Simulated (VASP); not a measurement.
Data:

```
Cd
1.0
    3.00484     0.00000     0.00000
   -1.50242     2.60227     0.00000
    0.00000     0.00000    27.61526
Cd
4
Direct
  0.66667   0.33333   0.44897
  0.33333   0.66667   0.34232
  0.66667   0.33333   0.65768
  0.33333   0.66667   0.55103
```

The numbers are results of PBE GGA, VASP's PBE PAW potentials (set 64) (plane waves; VASP), not measurements. Run with PREC = Normal, 400 eV cut-off, 11×11×1 Γ-centred mesh, first-order Methfessel-Paxton smearing of 0.10 eV, potentials Cd.

Q: What does the run give for the energy per atom (σ→0), band gap (on the k-mesh) with the smallest direct gap where there is one?

A: 
```
Item                                                        Result
------------------------  ----------------------------------------
band gap (on the k-mesh)  none (metal, semimetal or under 0.01 eV)
energy per atom (σ→0)                               -0.696 eV/atom
```

The cell is a thin slab with vacuum, built from Cd (hcp): (001) face.
